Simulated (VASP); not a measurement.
# Sr2CuBr2NO (a cell with a defect) in VASP: single point with r2SCAN

Aim: the single point of Sr2CuBr2NO (a cell with a defect) with r2SCAN.

Everything below comes from runs of VASP 6.6.1. Logs are shortened: lines on timing, memory, paths and dates and some standing lists are left out, and cuts for length are marked.

## 1. The crystal as given

The cell holds a defect, 7 atoms: a = 4.106 Å, b = 4.137 Å, c = 9.493 Å, α = 76.94°, β = 76.72°, γ = 90.54°.

The cell was built by a generator and needn't be a form met in nature.

## 2. Single point, r2SCAN

POSCAR reads:

```
Sr2CuBr2NO
1.0
   -0.0195570000      4.1054600000     -0.0341090000
    4.1369660000     -0.0195570000     -0.0222620000
    2.1064980000      2.1161780000     -9.0111810000
Sr Cu N O Br
2 1 1 1 2
Direct
    0.3967200000      0.3969930000      0.2040700000
    0.5779090000      0.6381020000      0.7980500000
    0.0108060000      0.9857590000      0.0043130000
    0.5071090000      0.0093330000      0.9916170000
    0.9759630000      0.4645300000      0.0048540000
    0.1588220000      0.1649960000      0.6956510000
    0.8694400000      0.8395300000      0.2912560000
```

INCAR.step1 reads:

```
PREC = Accurate ; ENCUT = 520
ISMEAR = -5 ; SIGMA = 0.1
LREAL = F ; LASPH = T
NELM = 100 ; LMAXMIX = 4
NBANDS = 37 ; GGA = PE
ALGO = Normal ; EDIFF = 1E-4
LWAVE = T ; LCHARG = F
```

INCAR.step2 reads:

```
PREC = Accurate ; ENCUT = 520
EDIFF = 1E-7 ; ISMEAR = -1
SIGMA = 0.1 ; LREAL = F
LASPH = T ; NELM = 100
ALGO = Normal ; ISIF = 2
LWAVE = F ; LCHARG = F
LMAXMIX = 4 ; METAGGA = R2SCAN
LMIXTAU = T ; LORBIT = 11
NBANDS = 37 ; ISTART = 1
```

KPOINTS reads:

```
Automatic mesh
0
Gamma
  5 5 2
  0 0.5 0.5
```

Potentials or basis: VASP PAW PBE potentials, release 64 (Sr_sv, Cu, N, O, Br).

Started as:

```sh
$ cat potpaw_PBE.64/Sr_sv/POTCAR potpaw_PBE.64/Cu/POTCAR potpaw_PBE.64/N/POTCAR potpaw_PBE.64/O/POTCAR potpaw_PBE.64/Br/POTCAR > POTCAR
$ cp INCAR.step1 INCAR
$ mpirun -np 1 vasp_std > vasp.out
$ cp INCAR.step2 INCAR
$ mpirun -np 1 vasp_std > vasp.out
```

OUTCAR:

```text
PREC = Accurate
   ENCUT = 520
   EDIFF = 1E-7
   ISMEAR = -1
   LREAL = F
   LASPH = T
   NELM = 100
   ISIF = 2
   METAGGA = R2SCAN
   LORBIT = 11
   ISTART = 1

 ion  position               nearest neighbor table
   1  0.397  0.397  0.204-   5 2.64   4 2.81   5 2.81   4 2.82   7 2.94   7 2.98   7 3.03   7 3.12
                             3 3.38   3 3.39   3 3.43   3 3.49   2 3.65
   2  0.578  0.638  0.798-   4 2.62   5 2.75   4 2.79   5 2.81   6 2.92   6 3.04   6 3.05   6 3.22
                             3 3.25   3 3.45   3 3.46   1 3.65   3 3.68
   3  0.011  0.986  0.004-   5 1.99   4 2.01   4 2.10   5 2.16   7 2.58   6 2.77   2 3.25   1 3.38
                             1 3.39   1 3.43   2 3.45   2 3.46   1 3.49   2 3.68
   4  0.507  0.009  0.992-   3 2.01   3 2.10   2 2.62   2 2.79   1 2.81   1 2.82
   5  0.976  0.465  0.005-   3 1.99   3 2.16   1 2.64   2 2.75   2 2.81   1 2.81
   6  0.159  0.165  0.696-   3 2.77   2 2.92   2 3.04   2 3.05   2 3.22
   7  0.869  0.840  0.291-   3 2.58   1 2.94   1 2.98   1 3.03   1 3.12

  LATTYP: Found a triclinic cell.
 ALAT       =    11.0329560010
 B/A-ratio  =     0.3721258626
 C/A-ratio  =     0.3749740435
 COS(alpha) =     0.0094456498
 COS(beta)  =     0.2014411504
 COS(gamma) =     0.5465793983

  Lattice vectors:

 A1 = (  -2.1456120000,   6.0947420000,   8.9429630000)
 A2 = (  -0.0195570000,   4.1054600000,  -0.0341090000)
 A3 = (  -4.1369660000,   0.0195570000,   0.0222620000)

Analysis of symmetry for initial positions (statically):
=====================================================================
 Subroutine PRICEL returns:
 Original cell was already a primitive cell.

 Routine SETGRP: Setting up the symmetry group for a
 triclinic supercell.

 Subroutine GETGRP returns: Found  1 space group operations
 (whereof  1 operations were pure point group operations)
 out of a pool of  2 trial point group operations.

The static configuration has the point symmetry C_1 .

Analysis of symmetry for dynamics (positions and initial velocities):
=====================================================================
 Subroutine PRICEL returns:
 Original cell was already a primitive cell.

 Routine SETGRP: Setting up the symmetry group for a
 triclinic supercell.

 Subroutine GETGRP returns: Found  1 space group operations
 (whereof  1 operations were pure point group operations)
 out of a pool of  2 trial point group operations.

The dynamic configuration has the point symmetry C_1 .

 Subroutine INISYM returns: Found  1 space group operations
 (whereof  1 operations are pure point group operations),
 and found     1 'primitive' translations

----------------------------------------------------------------------------------------

                                     Primitive cell

  volume of cell :     152.5503

  direct lattice vectors                    reciprocal lattice vectors
    -0.019557000  4.105460000 -0.034109000     0.001464055  0.244064073  0.057658042
     4.136966000 -0.019557000 -0.022262000     0.242037253  0.001626232  0.056961722
     2.106498000  2.116178000 -9.011181000    -0.000603491 -0.000927846 -0.111332215

  length of vectors
     4.105648269  4.137072124  9.492993530     0.250786493  0.248655010  0.111337717

  position of ions in fractional coordinates (direct lattice)
     0.396720000  0.396993000  0.204070000
     0.577909000  0.638102000  0.798050000
     0.010806000  0.985759000  0.004313000
     0.507109000  0.009333000  0.991617000
     0.975963000  0.464530000  0.004854000
     0.158822000  0.164996000  0.695651000
     0.869440000  0.839530000  0.291256000

  ion indices of the primitive-cell ions
   primitive index   ion index
                 1           1
                 2           2
                 3           3
                 4           4
                 5           5
                 6           6
                 7           7

----------------------------------------------------------------------------------------

 KPOINTS: Automatic mesh

Automatic generation of k-mesh.
 Grid dimensions read from file:
 generate k-points for:    5    5    2

 Generating k-lattice:

  Cartesian coordinates                     Fractional coordinates (reciprocal lattice)
     0.000292811  0.048812815  0.011531608     0.200000000  0.000000000  0.000000000
     0.048407451  0.000325246  0.011392344     0.000000000  0.200000000 -0.000000000
    -0.000301746 -0.000463923 -0.055666107     0.000000000  0.000000000  0.500000000

  Length of vectors
     0.050157299  0.049731002  0.055668858

  Shift w.r.t. Gamma in fractional coordinates (k-lattice)
     0.000000000  0.500000000  0.500000000

 Subroutine IBZKPT returns following result:
 ===========================================

 Found     25 irreducible k-points:

 Following reciprocal coordinates:
            Coordinates               Weight
  0.000000  0.100000  0.250000      2.000000
  0.200000  0.100000  0.250000      2.000000
  0.400000  0.100000  0.250000      2.000000
 -0.400000  0.100000  0.250000      2.000000
 -0.200000  0.100000  0.250000      2.000000
 -0.000000  0.300000  0.250000      2.000000
[... 16 lines left out ...]
  0.400000 -0.100000  0.250000      2.000000
 -0.400000 -0.100000  0.250000      2.000000
   k-points           NKPTS =     25   k-points in BZ     NKDIM =     25   number of bands    NBANDS=     37
   number of dos      NEDOS =    301   number of ions     NIONS =      7
   total plane-waves  NPLWV =  73728
   dimension x,y,z NGX =    32 NGY =   32 NGZ =   72
   dimension x,y,z NGXF=    64 NGYF=   64 NGZF=  144
   ions per type =               2   1   1   1   2
   NGX,Y,Z   is equivalent  to a cutoff of  12.96, 12.86, 12.61 a.u.
   NGXF,Y,Z  is equivalent  to a cutoff of  25.91, 25.72, 25.22 a.u.
 SYSTEM =  unknown system
   PREC   = accura    normal or accurate (medium, high low for compatibility)
   ISTART =      1    job   : 0-new  1-cont  2-samecut
   ICHARG =      0    charge: 1-file 2-atom 10-const
   ISPIN  =      1    spin polarized calculation?
   LNONCOLLINEAR =      F non collinear calculations
   LSORBIT =      F    spin-orbit coupling
   LASPH  =      T    aspherical Exc in radial PAW
   ENCUT  =  520.0 eV  38.22 Ry    6.18 a.u.   7.63  7.69 17.65*2*pi/ulx,y,z
   NELM   =    100;   NELMIN=  2; NELMDL=  0     # of ELM steps
   EDIFF  = 0.1E-06   stopping-criterion for ELM
   LREAL  =      F    real-space projection
   EDIFFG = 0.1E-05   stopping-criterion for IOM
   NSW    =      0    number of steps for IOM
   IBRION =     -1    ionic relax: 0-MD 1-quasi-New 2-CG
   NFREE  =      0    steps in history (QN), initial steepest desc. (CG)
   ISIF   =      2    stress and relaxation
   ISYM   =      2    0-nonsym 1-usesym 2-fastsym
   POTIM  = 0.5000    time-step for ionic-motion
   TEBEG  =    0.0;   TEEND  =   0.0 temperature during run
   PSTRESS=    0.0 pullay stress
   NELECT =      56.0000    total number of electrons
   NUPDOWN=      -1.0000    fix difference up-down
   EMIN   =  10.00;   EMAX   =-10.00  energy-range for DOS
   EFERMI =   0.00;   METHOD = LEGACY
   ISMEAR =    -1;   SIGMA  =   0.10  broadening in eV -4-tet -1-fermi 0-gaus
   EFERMI_NEDOS =   21; number of points for ismear=-14 and -15
   IALGO  =     38    algorithm
   IMIX   =      4    mixing-type and parameters
     AMIX     =   0.40;   BMIX     =  1.00
     AMIX_MAG =   1.60;   BMIX_MAG =  1.00
  volume/ion in A,a.u.               =      21.79       147.07
  Fermi-wavevector in a.u.,A,eV,Ry     =   1.172195  2.215127 18.694958  1.374041
  Thomas-Fermi vector in A             =   2.308627
   LORBIT       =     11    0 simple, 1 ext, 2 COOP (PROOUT), +10 PAW based schemes
   METAGGA = R2SCAN    functional components
   LHFCALC =     F    Hartree Fock is set to
   AEXX    =    0.0000 exact exchange contribution
   IVDW    =     0    specifies the selected vdW correction
   LEPSILON=     F    determine dielectric tensor
   LRPA    =     F    only Hartree local field effects (RPA)
 non-spin polarized calculation
  energy-cutoff  :      520.00
  volume of cell :      152.55
 maximum number of plane-waves:      4122
   NGX = 15   NGY = 15   NGZ = 35

 number of electron      55.9999998 magnetization

 Free energy of the ion-electron system (eV)
  ---------------------------------------------------
  ext. energy  EPLUGINS =         0.00000000
  ---------------------------------------------------
  free energy    TOTEN  =       -92.04950224 eV

  energy without entropy =      -91.92425141  energy(sigma->0) =      -91.98687683

 E-fermi :   2.7655     XC(G=0):  -9.5813

 val. band max:        2.7504612020   @ k =   0.4000  -0.3000   0.2500
 cond. band min:       2.8212109080   @ k =   0.2000   0.1000   0.2500
 fundamental gap:      0.0707497060
 Fermi energy:         2.7655165090

 k-point     1 :       0.0000    0.1000    0.2500
  band No.  band energies     occupation
      1     -33.1723      2.00000
      2     -32.9432      2.00000
      3     -15.7534      2.00000
      4     -14.7655      2.00000
      5     -14.6020      2.00000
      6     -14.5448      2.00000
[... 29 lines left out ...]
     36       8.3054      0.00000
     37       8.4677      0.00000

 k-point     2 :       0.2000    0.1000    0.2500
  band No.  band energies     occupation
      1     -33.1682      2.00000
      2     -32.9393      2.00000
      3     -15.7715      2.00000
      4     -14.9796      2.00000
      5     -14.7398      2.00000
      6     -14.6223      2.00000
[... 872 lines left out ...]
 k-point    24 :      -0.4000   -0.1000    0.2500
  band No.  band energies     occupation
      1     -33.1616      2.00000
      2     -32.9331      2.00000
      3     -15.9002      2.00000
      4     -15.0778      2.00000
      5     -14.7857      2.00000
      6     -14.5959      2.00000
[... 29 lines left out ...]
     36       9.0894      0.00000
     37       9.4910      0.00000

 [... further k-points ...]

------------------------ aborting loop because EDIFF is reached ----------------------------------------

  FORCE on cell =-STRESS in cart. coord.  units (eV):
  Direction    XX          YY          ZZ          XY          YZ          ZX
  --------------------------------------------------------------------------------------
  -------------------------------------------------------------------------------------
  Total       -0.3727130     -1.9726213      1.5426465      0.0651346      0.2895446     -0.1488113
  in kB       -3.9144607    -20.7176815     16.2018215      0.6840840      3.0409751     -1.5629083
  external PRESSURE =      -2.8101069 kB  Pullay stress =       0.0000000 kB

 VOLUME and BASIS-vectors are now :
 -----------------------------------------------------------------------------
  energy-cutoff  :      520.00
  volume of cell :      152.55
      direct lattice vectors                 reciprocal lattice vectors
    -0.019557000  4.105460000 -0.034109000     0.001464055  0.244064073  0.057658042
     4.136966000 -0.019557000 -0.022262000     0.242037253  0.001626232  0.056961722
     2.106498000  2.116178000 -9.011181000    -0.000603491 -0.000927846 -0.111332215

 POSITION                                       TOTAL-FORCE (eV/Angst)
 -----------------------------------------------------------------------------------
      2.06446      2.05280     -1.86128        -0.333154      0.375436      1.794355
      4.30959      4.04892     -7.22529        -0.728808      0.533978     -1.512594
      4.08693      0.03421     -0.06118        -0.026280     -0.387055      0.397195
      2.11753      4.18017     -8.95315        -0.320496     -0.084287     -0.294242
      1.91288      4.00796     -0.08737         1.001725      0.300228      0.039031
      2.14486      2.12093     -6.27773         0.290483     -0.364259      1.507523
      4.06963      4.16938     -2.67291         0.116530     -0.374042     -1.931267
 -----------------------------------------------------------------------------------
    total drift:                                0.002811     -0.001452     -0.008118

  FREE ENERGIE OF THE ION-ELECTRON SYSTEM (eV)
  ---------------------------------------------------
  free  energy   TOTEN  =       -92.0495022418 eV

  energy  without entropy=      -91.9242514147  energy(sigma->0) =      -91.98687683

 total charge

# of ion       s       p       d       tot
------------------------------------------
    1        2.004   5.872   0.210   8.087
    2        2.005   5.873   0.212   8.090
    3        0.356   0.383   9.121   9.861
    4        1.276   2.287   0.000   3.563
    5        1.568   3.365   0.000   4.933
    6        1.601   3.370   0.011   4.982
    7        1.602   3.381   0.016   4.999
--------------------------------------------------
tot         10.414  24.531   9.571  44.516
```

It took 5.1 min on 1 thread of Intel Xeon 6975P-C (Granite Rapids), shared host; peak memory 0.38 GiB.

Results:

* Free energy: -92.0495 eV
* Pressure: -0.3 GPa
* Largest force: 1.971 eV/Å
* Band gap on the k mesh: none (metal or under the smearing width)
* Valence electrons inside the program's atomic spheres: Sr 8.09; Cu 9.86; N 3.56; O 4.93; Br 4.98, 5.00

Forces on the atoms (eV/Å):
```
Sr  -0.333  0.375  1.794
Sr  -0.729  0.534 -1.513
Cu  -0.026 -0.387  0.397
N   -0.320 -0.084 -0.294
O    1.002  0.300  0.039
Br   0.290 -0.364  1.508
Br   0.117 -0.374 -1.931
```

Stress tensor (GPa, compression positive):
```
-0.39  0.07 -0.16
 0.07 -2.07  0.30
-0.16  0.30  1.62
```

Caveat: the PAW data sets were made with another functional, which shifts forces and pressure a little; the run has no spin polarisation; semilocal functionals often make such compounds metallic where correlation or magnetic order opens a gap, which also shifts bond lengths; tetrahedron occupations give inexact forces and stress in metals. With open d or f shells a metallic result of r2SCAN can be an artefact of self-interaction; +U or a hybrid may open a gap.
